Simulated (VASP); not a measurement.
Method: PBE GGA, VASP's PBE PAW potentials (set 64) (plane waves; VASP 6.6.1).

VASP input:

### INCAR
```
! general
SYSTEM  = Cu3Au
PREC    = Accurate
ENCUT   = 400
LREAL   = .False.
LASPH   = .True.
NELECT  = 44.1

! electronic loop
EDIFF   = 1E-6
NELM    = 100
ALGO    = Normal
LMAXMIX = 6

! smearing
ISMEAR  = 0
SIGMA   = 0.05

! functional
GGA     = PE

! ions
ISIF    = 2

! output
LWAVE   = .False.
LCHARG  = .False.
```

File KPOINTS:
```
Automatic
0
G
  7 7 7
0 0 0
```

POSCAR:
```
Cu3Au
1.0
  3.7500000000   0.0000000000   0.0000000000
  0.0000000000   3.7500000000   0.0000000000
  0.0000000000   0.0000000000   3.7500000000
Cu Au
3 1
Cartesian
  0.0000000000   1.8750000000   1.8750000000
  1.8750000000   0.0000000000   1.8750000000
  1.8750000000   1.8750000000   0.0000000000
  0.0000000000   0.0000000000   0.0000000000
```

POTCAR, in this order: Cu Au (PBE.64 set). Program: vasp_std.

The resulting files:

OSZICAR:
```
       N       E                     dE             d eps       ncg     rms          rms(c)
DAV:   1     0.330582261234E+03    0.33058E+03   -0.17644E+04  1096   0.228E+03
DAV:   2     0.141898065839E+02   -0.31639E+03   -0.30757E+03  1042   0.410E+02
DAV:   3    -0.153573661549E+02   -0.29547E+02   -0.28249E+02  1334   0.163E+02
DAV:   4    -0.162556087866E+02   -0.89824E+00   -0.88909E+00  1450   0.307E+01
DAV:   5    -0.162720793158E+02   -0.16471E-01   -0.16369E-01  1472   0.297E+00    0.155E+01
DAV:   6    -0.148020245542E+02    0.14701E+01   -0.24992E+01  1158   0.113E+02    0.711E+00
DAV:   7    -0.137943564127E+02    0.10077E+01   -0.66516E+00  1270   0.833E+01    0.499E+00
DAV:   8    -0.137788385571E+02    0.15518E-01   -0.46444E-01  1512   0.858E+00    0.325E+00
DAV:   9    -0.137873379420E+02   -0.84994E-02   -0.35626E-01  1628   0.140E+01    0.219E+00
DAV:  10    -0.137506152354E+02    0.36723E-01   -0.17321E-01  1676   0.109E+01    0.124E-01
DAV:  11    -0.137520154275E+02   -0.14002E-02   -0.16162E-02  1258   0.122E+00    0.242E-01
DAV:  12    -0.137518461394E+02    0.16929E-03   -0.38608E-04  1522   0.237E-01    0.108E-01
DAV:  13    -0.137517858910E+02    0.60248E-04   -0.26572E-04  1562   0.192E-01    0.192E-02
DAV:  14    -0.137517866881E+02   -0.79704E-06   -0.29208E-05  1378   0.563E-02    0.106E-02
DAV:  15    -0.137517867872E+02   -0.99119E-07   -0.67348E-07   620   0.103E-02
   1 F= -.13751787E+02 E0= -.13751365E+02  d E =-.844154E-03
```

File OUTCAR:
```
------------------------ aborting loop because EDIFF is reached ----------------------------------------
  FORCE on cell =-STRESS in cart. coord.  units (eV):
  Direction    XX          YY          ZZ          XY          YZ          ZX
  --------------------------------------------------------------------------------------
  Total        2.5501543      2.5501543      2.5501543     -0.0000000     -0.0000000     -0.0000000
  in kB       77.4788642     77.4788642     77.4788642     -0.0000000     -0.0000000     -0.0000000
  external PRESSURE =      77.4788642 kB  Pullay stress =       0.0000000 kB
  volume of cell :       52.73
      direct lattice vectors                 reciprocal lattice vectors
     3.750000000  0.000000000  0.000000000     0.266666667  0.000000000  0.000000000
     0.000000000  3.750000000  0.000000000     0.000000000  0.266666667  0.000000000
     0.000000000  0.000000000  3.750000000     0.000000000  0.000000000  0.266666667
  FREE ENERGIE OF THE ION-ELECTRON SYSTEM (eV)
  ---------------------------------------------------
  free  energy   TOTEN  =       -13.7517867872 eV

  energy  without entropy=      -13.7509426336  energy(sigma->0) =      -13.75136471
```
(Selected blocks of OUTCAR.)

The cell is charged, with a uniform compensating background.

The compound is Cu3Au in the L1_2 structure. The cell was not relaxed at this level. The run is one of a series of settings (ISMEAR = 0, NELECT = 44.1, SIGMA = 0.05 against the base run), some of them coarse on purpose.
